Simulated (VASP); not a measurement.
# O on Ag(111): which site?, part 3 of 7

Aim: adsorption energies of O on the high-symmetry sites of Ag(111), at a coverage of 1/4.

VASP 6.6.1, plane waves and PAW; the level of theory is named at each step.

So far. Step 2 (The bulk reference): Energy at zero smearing: -2.71404 eV. Step 3 (Relaxing the slab): The run ended after 7 ionic steps, 0.007 eV below its first step, once the forces on the free atoms met EDIFFG = -0.03.

## 4. Vacuum level and density of states

Level of this step: PBE; plane waves and PAW (Ag) (VASP).

A static run writes the electrostatic potential without exchange and correlation (LVHAR), which is flat in the vacuum and gives the level to count from. The dipole correction cancels the field that unlike faces would set up across the vacuum.

Contents of INCAR:

```
SYSTEM = Ag
PREC = Normal
ENCUT = 440
EDIFF = 1E-06
NELM = 120
ISMEAR = 1
SIGMA = 0.15
LREAL = .FALSE.
ALGO = Fast
GGA = PE
NBANDS = 81
LASPH = .TRUE.
LORBIT = 11
LWAVE = .FALSE.
LCHARG = .FALSE.
KPAR = 4
IDIPOL = 3
LDIPOL = .TRUE.
DIPOL = 0.5 0.5 0.499
LVHAR = .TRUE.
LVACPOTAV = .TRUE.
NEDOS = 1500
```

Contents of POSCAR:

```
Ag
1.0
    5.8624623566      0.0000000000      0.0000000000
    2.9312311783      5.0770413295      0.0000000000
    0.0000000000      0.0000000000     19.7866804700
Ag
12
Selective dynamics
Direct
    0.1666666700      0.1666666700      0.3790428600  F F F
    0.6666666700      0.1666666700      0.3790428600  F F F
    0.1666666700      0.6666666700      0.3790428600  F F F
    0.6666666700      0.6666666700      0.3790428600  F F F
    0.8333333300      0.3333333300      0.4985386084  T T T
    0.3333333300      0.3333333300      0.4985386084  T T T
    0.8333333300      0.8333333300      0.4985386084  T T T
    0.3333333300      0.8333333300      0.4985386084  T T T
    0.0000000000      0.0000000000      0.6181420106  T T T
    0.5000000000      0.0000000000      0.6181420106  T T T
    0.0000000000      0.5000000000      0.6181420106  T T T
    0.5000000000      0.5000000000      0.6181420106  T T T
```

Contents of KPOINTS:

```
Automatic mesh
0
Gamma
6 6 1
0 0 0
```

PAW data sets: Ag (PBE family, release 64).

Started as:

```console
> mpirun -np 4 vasp_std
```

Log:

```text
[... set-up lines as in an earlier step ...]
 entering main loop
       N       E                     dE             d eps       ncg     rms          rms(c)
DAV:   1     0.766565677596E+03    0.76657E+03   -0.54762E+04  1134   0.122E+03
DAV:   2    -0.103110459036E+01   -0.76760E+03   -0.72614E+03  1265   0.279E+02
DAV:   3    -0.316090020660E+02   -0.30578E+02   -0.29940E+02  1225   0.536E+01
DAV:   4    -0.320757421703E+02   -0.46674E+00   -0.46507E+00  1356   0.675E+00
DAV:   5    -0.320846685546E+02   -0.89264E-02   -0.89237E-02  1290   0.916E-01    0.142E+01
RMM:   6    -0.298172583469E+02    0.22674E+01   -0.81067E+00  1150   0.115E+01    0.937E+00
RMM:   7    -0.297625479133E+02    0.54710E-01   -0.60116E-01  1182   0.236E+00    0.530E+00
RMM:   8    -0.297442377145E+02    0.18310E-01   -0.58276E-02  1205   0.928E-01    0.465E-01
RMM:   9    -0.297422839521E+02    0.19538E-02   -0.11170E-02  1248   0.400E-01    0.104E-01
RMM:  10    -0.297421859393E+02    0.98013E-04   -0.15742E-03  1290   0.121E-01    0.977E-02
RMM:  11    -0.297419740575E+02    0.21188E-03   -0.30062E-04  1275   0.563E-02    0.723E-02
RMM:  12    -0.297417528667E+02    0.22119E-03   -0.61159E-04  1282   0.782E-02    0.409E-02
RMM:  13    -0.297417813920E+02   -0.28525E-04   -0.57041E-05  1246   0.282E-02    0.203E-02
RMM:  14    -0.297419476325E+02   -0.16624E-03   -0.13407E-04  1343   0.331E-02    0.149E-02
RMM:  15    -0.297419570692E+02   -0.94367E-05   -0.16533E-05  1233   0.109E-02    0.839E-03
RMM:  16    -0.297420341863E+02   -0.77117E-04   -0.14642E-05  1275   0.105E-02    0.513E-03
RMM:  17    -0.297420731654E+02   -0.38979E-04   -0.53667E-06   866   0.607E-03    0.305E-03
RMM:  18    -0.297421128879E+02   -0.39723E-04   -0.21465E-06   817   0.462E-03    0.288E-03
RMM:  19    -0.297421484977E+02   -0.35610E-04   -0.14468E-06   813   0.279E-03    0.668E-04
RMM:  20    -0.297421693126E+02   -0.20815E-04   -0.68413E-07   675   0.140E-03    0.541E-04
RMM:  21    -0.297421738261E+02   -0.45135E-05   -0.18951E-07   334   0.741E-04    0.248E-04
RMM:  22    -0.297421741864E+02   -0.36026E-06   -0.16608E-08   260   0.763E-04
 -----------------------------------------------------------------------------
|                                                                             |
|           W    W    AA    RRRRR   N    N  II  N    N   GGGG   !!!           |
|           W    W   A  A   R    R  NN   N  II  NN   N  G    G  !!!           |
|           W    W  A    A  R    R  N N  N  II  N N  N  G       !!!           |
|           W WW W  AAAAAA  RRRRR   N  N N  II  N  N N  G  GGG   !            |
|           WW  WW  A    A  R   R   N   NN  II  N   NN  G    G                |
|           W    W  A    A  R    R  N    N  II  N    N   GGGG   !!!           |
|                                                                             |
|     Did not find any points to average over, which means that no vacuum     |
|     field-free region was found. Please increase the size of  your cell     |
|     in the dimension of the dipole correction to obtain accurate            |
|     workfunction values.                                                    |
|                                                                             |
 -----------------------------------------------------------------------------

   1 F= -.29742174E+02 E0= -.29742191E+02  d E =0.493137E-04
```

The job ended after 1.8 min (4 MPI ranks of AMD EPYC 7R43, shared host; peak memory 1.5 GiB).

From OUTCAR (step 4):

```text
 Subroutine GETGRP returns: Found  6 space group operations
 (whereof  6 operations were pure point group operations)

The static configuration has the point symmetry C_3v.

 Found      7 irreducible k-points:

   NELECT =     132.0000    total number of electrons

 dipolmoment           0.000000      0.000000      0.000163 electrons x Angstroem

 E-fermi :   0.0016

 k-point     1 :       0.0000    0.0000    0.0000
  band No.  band energies     occupation
    ...
     59      -2.6654      2.00000
     60      -2.6416      2.00000
     61      -2.6416      2.00000
     62      -2.6416      2.00000
     63      -1.2549      2.00000
     64       0.4140     -0.00071
     65       0.4140     -0.00071
     66       0.4140     -0.00071
     67       0.5303     -0.00001
     68       1.2897     -0.00000
    ...

 k-point     2 :       0.1667    0.0000    0.0000
  band No.  band energies     occupation
    ...
     60      -2.7555      2.00000
     61      -2.7555      2.00000
     62      -2.7473      2.00000
     63      -1.0725      2.00000
     64      -1.0277      2.00000
     65       0.1179      0.03325
     66       0.1179      0.03324
     67       0.2313     -0.05249
     68       0.8800     -0.00000
     69       1.2468     -0.00000
    ...

  Total       -2.2676211     -2.2676211     -0.1337698      0.0000000      0.0000000      0.0000000
  in kB       -6.1690368     -6.1690368     -0.3639192      0.0000000      0.0000000      0.0000000
  external PRESSURE =      -4.2339976 kB  Pullay stress =       0.0000000 kB

 POSITION                                       TOTAL-FORCE (eV/Angst)
 -----------------------------------------------------------------------------------
      1.46562      0.84617      7.50000         0.000000     -0.000000     -0.000471
      4.39685      0.84617      7.50000        -0.000000      0.000000     -0.000471
      2.93123      3.38469      7.50000        -0.000000     -0.000000     -0.000471
      5.86246      3.38469      7.50000        -0.000000     -0.000000     -0.000471
      5.86246      1.69235      9.86442        -0.000000      0.000000      0.006691
      2.93123      1.69235      9.86442        -0.000000      0.000000      0.006691
      7.32808      4.23087      9.86442         0.000000      0.000000      0.006691
      4.39685      4.23087      9.86442         0.000000      0.000000      0.006691
      0.00000      0.00000     12.23098         0.000000     -0.000000     -0.006220
      2.93123      0.00000     12.23098         0.000000     -0.000000     -0.006220
      1.46562      2.53852     12.23098         0.000000     -0.000000     -0.006220
      4.39685      2.53852     12.23098         0.000000     -0.000000     -0.006220
 -----------------------------------------------------------------------------------
    total drift:                                0.000000      0.000000      0.011345

  FREE ENERGIE OF THE ION-ELECTRON SYSTEM (eV)
  ---------------------------------------------------
  free  energy   TOTEN  =       -29.7421741864 eV

  energy  without entropy=      -29.7422235001  energy(sigma->0) =      -29.74219062

 vacuum level on the upper side and lower side of the slab         4.490         4.489

 total charge
# of ion       s       p       d       tot
------------------------------------------
    1        0.419   0.206   9.178   9.803
    2        0.419   0.206   9.178   9.803
    3        0.419   0.206   9.178   9.803
    4        0.419   0.206   9.178   9.803
    5        0.403   0.265   9.176   9.844
    6        0.403   0.265   9.176   9.844
    7        0.403   0.265   9.176   9.844
    8        0.403   0.265   9.176   9.844
    9        0.419   0.206   9.178   9.803
   10        0.419   0.206   9.178   9.803
   11        0.419   0.206   9.178   9.803
   12        0.419   0.206   9.178   9.803
--------------------------------------------------
tot          4.965   2.710 110.124 117.800

[... 6 parts as in an earlier step ...]

[... 6 further parts left out ...]
```

This step gave:

| Property | Result |
| --- | --- |
| electronic cycles | 22 |
| Fermi energy | 0.0016 eV |
| dipole moment | 0, 0, 1.63e-4 e·Å |
| vacuum levels | 4.49, 4.489 eV |
| work functions of the upper and lower face | 4.488, 4.487 eV |

Zero at the Fermi level. Table of planar average of the electrostatic potential by height:

| height (Å) | planar average of the electrostatic potential (eV) |
| --- | --- |
| 0.0 | 4.49 |
| 0.5 | 4.49 |
| 1.0 | 4.49 |
| 1.5 | 4.49 |
| 2.0 | 4.49 |
| 2.5 | 4.49 |
| 3.0 | 4.49 |
| 3.5 | 4.49 |
| 4.0 | 4.48 |
| 4.5 | 4.47 |
| 5.0 | 4.41 |
| 5.5 | 4.23 |
| 6.0 | 3.57 |
| 6.5 | 1.09 |
| 7.0 | -10.1 |
| 7.5 | -17.2 |
| 8.0 | -10.1 |
| 8.5 | 0.440 |
| 9.0 | -1.55 |
| 9.5 | -13.5 |
| 10.0 | -16.9 |
| 10.5 | -6.81 |
| 11.0 | 1.09 |
| 11.5 | -4.18 |
| 12.0 | -15.6 |
| 12.5 | -15.0 |
| 13.0 | -3.14 |
| 13.5 | 2.83 |
| 14.0 | 4.03 |
| 14.5 | 4.36 |
| 15.0 | 4.45 |
| 15.5 | 4.48 |
| 16.0 | 4.49 |
| 16.5 | 4.49 |
| 17.0 | 4.49 |
| 17.5 | 4.49 |
| 18.0 | 4.49 |
| 18.5 | 4.49 |
| 19.0 | 4.49 |
| 19.5 | 4.49 |

Density of states in the PAW spheres, an atom over height of the layer and energy from the Fermi level.

Values in states/eV, 22 rows by 3 columns, each cell a mean:
```
0.09 0.09 0.09
0.27 0.36 0.26
0.27 0.17 0.27
0.05 0.04 0.05
0.10 0.10 0.10
0.31 0.34 0.31
0.06 0.06 0.06
0.10 0.12 0.11
2.00 1.87 2.00
3.45 3.61 3.45
4.45 2.57 4.46
3.52 1.74 3.52
3.53 3.39 3.52
2.80 3.02 2.80
1.72 2.09 1.73
2.04 3.94 2.02
0.51 1.69 0.50
0.04 0.10 0.04
0.03 0.08 0.03
0.00 0.01 0.00
0.00 0.00 0.00
0.00 0.00 0.00
```
Columns: height of the layer (Å) from 7.5 to 12.2; rows upwards: energy from the Fermi level (eV) from -7.9 to 0.5.

The map of layer states is cut here 0.5 eV above the Fermi level, so it leaves out the states above that.

The vacuum level lies 4.49 eV above the Fermi level at the upper face; both faces agree, as the slab has next to no dipole.

The program found no field-free point at its default tolerance, but its printed level agrees with the flat part of the planar average.

On this mesh the fine structure of the density of states is sampling noise, and high empty states may be cut by the number of bands.

[end of part 3 of 7]

[Lines on the potential files, build, host, timing and source positions are cut from VASP's logs without a mark.]

[Logs are printed without paths, hosts, clocks, repeated set-up lines and the standing remarks that a program may print on its own settings, such as how far it seeks lower states.]

[Hosts, paths, dates, database ids (printed as entryN), source tags and the programs' standing remarks are cut or masked in the printed files.]

[Runs that stopped without an error message from VASP are left out.]

[In band tables of VASP the shares of atoms and orbitals are scaled to a sum of 1 inside the atoms' spheres.]
